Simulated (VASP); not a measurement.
Level of theory: r2SCAN meta-GGA, VASP's PBE PAW potentials (set 64) (plane waves; VASP).

Input for VASP

POSCAR:
```
FeGe2
1.0
 -2.9437385695   2.9437385695   2.4598091678
  2.9437385695  -2.9437385695   2.4598091678
  2.9437385695   2.9437385695  -2.4598091678
Fe Ge
2 4
Cartesian
 -0.0000000000   0.0000000000   3.6897137517
  0.0000000000   0.0000000000   1.2299045839
  3.8625046181   0.9187660486   0.0000000002
 -0.9187660486   2.0249725209   2.4598091676
  2.0249725206   0.9187660489   2.4598091678
  0.9187660489   2.0249725206   0.0000000000
```

KPOINTS:
```
Automatic mesh
0
Gamma
7 7 7
0 0 0
```

INCAR:
```
# general
SYSTEM  = FeGe2
PREC    = Accurate
ENCUT   = 400
LREAL   = .False.
LASPH   = .True.

# electronic loop
EDIFF   = 1E-6
NELM    = 100
ALGO    = Normal
LMAXMIX = 4
LMIXTAU = .True.

# smearing
ISMEAR  = 1
SIGMA   = 0.1

# functional
METAGGA = R2SCAN

# spin
ISPIN   = 2

# ions
IBRION  = 2
NSW     = 60
ISIF    = 3
EDIFFG  = -0.02

# output
LWAVE   = .False.
LCHARG  = .False.
LORBIT  = 10
```

POTCAR, in this order: Fe Ge_d (PBE.64 set). Program: vasp_std. The INCAR's line for the spin-polarised start is left out here.

Output

**OSZICAR**
```
       N       E                     dE             d eps       ncg     rms          rms(c)
DAV:   1     0.614410927975E+03    0.61441E+03   -0.28251E+04  8453   0.397E+03
DAV:   2     0.357754131522E+02   -0.57864E+03   -0.55813E+03  7200   0.827E+02
DAV:   3    -0.853428689375E+02   -0.12112E+03   -0.11663E+03  7270   0.232E+02
DAV:   4    -0.938635614366E+02   -0.85207E+01   -0.83146E+01  8475   0.704E+01
DAV:   5    -0.940849746520E+02   -0.22141E+00   -0.22075E+00  8571   0.121E+01    0.222E+01
DAV:   6    -0.102560860365E+03   -0.84759E+01   -0.11180E+02  8539   0.927E+01    0.495E+01
DAV:   7    -0.831395898800E+02    0.19421E+02   -0.56061E+01  8119   0.703E+01    0.513E+00
DAV:   8    -0.834993207702E+02   -0.35973E+00   -0.58106E+00  9092   0.118E+01    0.333E+00
DAV:   9    -0.835315291671E+02   -0.32208E-01   -0.36796E-01  8263   0.527E+00    0.158E+00
DAV:  10    -0.835420221404E+02   -0.10493E-01   -0.66908E-02  9075   0.221E+00    0.610E-01
DAV:  11    -0.835547827063E+02   -0.12761E-01   -0.17851E-02  9110   0.924E-01    0.639E-01
DAV:  12    -0.835574194979E+02   -0.26368E-02   -0.73948E-03  9600   0.542E-01    0.394E-01
DAV:  13    -0.835590963099E+02   -0.16768E-02   -0.55700E-03  9253   0.527E-01    0.243E-01
DAV:  14    -0.835592040700E+02   -0.10776E-03   -0.16914E-03  9274   0.267E-01    0.117E-01
DAV:  15    -0.835593483839E+02   -0.14431E-03   -0.59559E-04  9016   0.154E-01    0.390E-02
DAV:  16    -0.835593952363E+02   -0.46852E-04   -0.93325E-05  7230   0.631E-02    0.173E-02
DAV:  17    -0.835594101058E+02   -0.14869E-04   -0.95422E-06  7593   0.282E-02    0.575E-03
DAV:  18    -0.835594106669E+02   -0.56114E-06   -0.16556E-06  5218   0.938E-03
   1 F= -.83559411E+02 E0= -.83559661E+02  d E =-.835594E+02  mag=     3.2556
       N       E                     dE             d eps       ncg     rms          rms(c)
DAV:   1    -0.835941984921E+02   -0.34788E-01   -0.13559E+00 10524   0.995E+00    0.131E+00
DAV:   2    -0.835880976534E+02    0.61008E-02   -0.14045E-01  9042   0.478E+00    0.141E+00
DAV:   3    -0.835704981539E+02    0.17599E-01   -0.69492E-02  8460   0.291E+00    0.616E-01
DAV:   4    -0.835639354521E+02    0.65627E-02   -0.10700E-02 10074   0.133E+00    0.172E-01
DAV:   5    -0.835642412661E+02   -0.30581E-03   -0.27737E-03  7706   0.507E-01    0.789E-02
DAV:   6    -0.835642222907E+02    0.18975E-04   -0.30340E-04  8491   0.222E-01    0.440E-02
DAV:   7    -0.835642424944E+02   -0.20204E-04   -0.48484E-05 10512   0.692E-02    0.218E-02
DAV:   8    -0.835642561432E+02   -0.13649E-04   -0.14471E-05  8321   0.350E-02    0.141E-02
DAV:   9    -0.835642596610E+02   -0.35177E-05   -0.31810E-06  5908   0.156E-02    0.423E-03
DAV:  10    -0.835642606167E+02   -0.95574E-06   -0.17001E-06  4951   0.805E-03
   2 F= -.83564261E+02 E0= -.83564666E+02  d E =-.484995E-02  mag=     3.3159
       N       E                     dE             d eps       ncg     rms          rms(c)
DAV:   1    -0.835685069911E+02   -0.42473E-02   -0.17743E-01 10606   0.354E+00    0.473E-01
DAV:   2    -0.835675054483E+02    0.10015E-02   -0.17486E-02  8979   0.173E+00    0.497E-01
DAV:   3    -0.835653603923E+02    0.21451E-02   -0.87164E-03  8509   0.105E+00    0.224E-01
DAV:   4    -0.835644834108E+02    0.87698E-03   -0.14138E-03  9993   0.488E-01    0.645E-02
DAV:   5    -0.835645319298E+02   -0.48519E-04   -0.38598E-04  7676   0.188E-01    0.322E-02
DAV:   6    -0.835645368313E+02   -0.49014E-05   -0.45157E-05  8554   0.860E-02    0.187E-02
DAV:   7    -0.835645430258E+02   -0.61945E-05   -0.82587E-06  7427   0.283E-02    0.908E-03
DAV:   8    -0.835645470785E+02   -0.40527E-05   -0.30184E-06  6200   0.156E-02    0.640E-03
DAV:   9    -0.835645479759E+02   -0.89739E-06   -0.83370E-07  3901   0.817E-03
   3 F= -.83564548E+02 E0= -.83564930E+02  d E =-.513731E-02  mag=     3.3469
       N       E                     dE             d eps       ncg     rms          rms(c)
DAV:   1    -0.835677787455E+02   -0.32317E-02   -0.16809E-01 10463   0.351E+00    0.416E-01
DAV:   2    -0.835681973777E+02   -0.41863E-03   -0.20108E-02  8613   0.157E+00    0.531E-01
DAV:   3    -0.835654533985E+02    0.27440E-02   -0.94436E-03  8781   0.106E+00    0.163E-01
DAV:   4    -0.835650396006E+02    0.41380E-03   -0.11034E-03  9696   0.342E-01    0.690E-02
DAV:   5    -0.835650301947E+02    0.94059E-05   -0.13899E-04  7983   0.119E-01    0.290E-02
DAV:   6    -0.835650143711E+02    0.15824E-04   -0.27467E-05  9043   0.668E-02    0.162E-02
DAV:   7    -0.835650093643E+02    0.50068E-05   -0.78643E-06  7255   0.254E-02    0.718E-03
DAV:   8    -0.835650057253E+02    0.36390E-05   -0.36219E-06  6097   0.126E-02    0.461E-03
DAV:   9    -0.835650052344E+02    0.49089E-06   -0.65482E-07  3760   0.580E-03
   4 F= -.83565005E+02 E0= -.83565417E+02  d E =-.457259E-03  mag=     3.3267
```

File OUTCAR:
```
------------------------ aborting loop because EDIFF is reached ----------------------------------------
  FORCE on cell =-STRESS in cart. coord.  units (eV):
  Direction    XX          YY          ZZ          XY          YZ          ZX
  --------------------------------------------------------------------------------------
  Total       -0.0426654     -0.0426654      0.0622422      0.0000000     -0.0000000      0.0000000
  in kB       -0.7977763     -0.7977763      1.1638330      0.0000000     -0.0000000      0.0000000
  external PRESSURE =      -0.1439065 kB  Pullay stress =       0.0000000 kB
  volume of cell :       85.69
      direct lattice vectors                 reciprocal lattice vectors
    -2.956778704  2.956778704  2.450232568     0.000000000  0.169102950  0.204062262
     2.956778704 -2.956778704  2.450232568     0.169102950  0.000000000  0.204062262
     2.956778704  2.956778704 -2.450232568     0.169102950  0.169102950  0.000000000
 POSITION                                       TOTAL-FORCE (eV/Angst)
 -----------------------------------------------------------------------------------
      0.00000      0.00000      3.67535        -0.000000      0.000000     -0.000000
      0.00000      0.00000      1.22512        -0.000000      0.000000     -0.000000
      3.87151      0.91474      0.00000        -0.006914     -0.006914     -0.000000
     -0.91474      2.04204      2.45023         0.006914      0.006914      0.000000
      2.04204      0.91474      2.45023         0.006914     -0.006914      0.000000
      0.91474      2.04204      0.00000        -0.006914      0.006914      0.000000
 -----------------------------------------------------------------------------------
    total drift:                                0.000000      0.000000     -0.000000
  FREE ENERGIE OF THE ION-ELECTRON SYSTEM (eV)
  ---------------------------------------------------
  free  energy   TOTEN  =       -83.5650052344 eV

  energy  without entropy=      -83.5662407432  energy(sigma->0) =      -83.56541707

 total charge

# of ion       s       p       d       tot
------------------------------------------
    1        0.424   0.552   6.380   7.356
    2        0.424   0.552   6.380   7.356
    3        1.145   1.143  10.067  12.355
    4        1.145   1.143  10.067  12.355
    5        1.145   1.143  10.067  12.355
    6        1.145   1.143  10.067  12.355
--------------------------------------------------
tot          5.429   5.675  53.026  64.131

 magnetization (x)

# of ion       s       p       d       tot
------------------------------------------
    1        0.014   0.002   1.949   1.965
    2        0.014   0.002   1.949   1.965
    3        0.000  -0.094  -0.006  -0.100
    4        0.000  -0.094  -0.006  -0.100
    5        0.000  -0.094  -0.006  -0.100
    6        0.000  -0.094  -0.006  -0.100
--------------------------------------------------
tot          0.029  -0.373   3.875   3.531

 reached required accuracy - stopping structural energy minimisation
```
(Selected blocks of OUTCAR.)

File CONTCAR:
```
FeGe2
   1.00000000000000
    -2.9567787037724500    2.9567787037724500    2.4502325679615264
     2.9567787037724500   -2.9567787037724500    2.4502325679615264
     2.9567787037724500    2.9567787037724500   -2.4502325679615264
  Fe              Ge
     2     4
Direct
     0.7500000000000000    0.7500000000000000    0.0000000000000000
     0.2500000000000000    0.2500000000000000    0.0000000000000000
     0.1546844419396257    0.6546844419396258    0.8093688837792498
     0.8453155580603742    0.3453155580603742    0.1906311162207502
     0.6546844419396258    0.8453155580603742    0.5000000000000000
     0.3453155580603742    0.1546844419396257    0.5000000000000000
```

The run starts and ends ferromagnetic, with the moments of both Fe atoms parallel. Real FeGe2 is antiferromagnetic at low temperature, and no such order is tried here, so the moments and cell are those of the ferromagnetic state, not of the known ground state.

The structure comes from a computed database's FeGe2 entry (I4/mcm); how it stands against other phases isn't given here. This run relaxes it. Symmetry was kept, so distortions that lower it aren't found. The start is the result of an earlier pass.
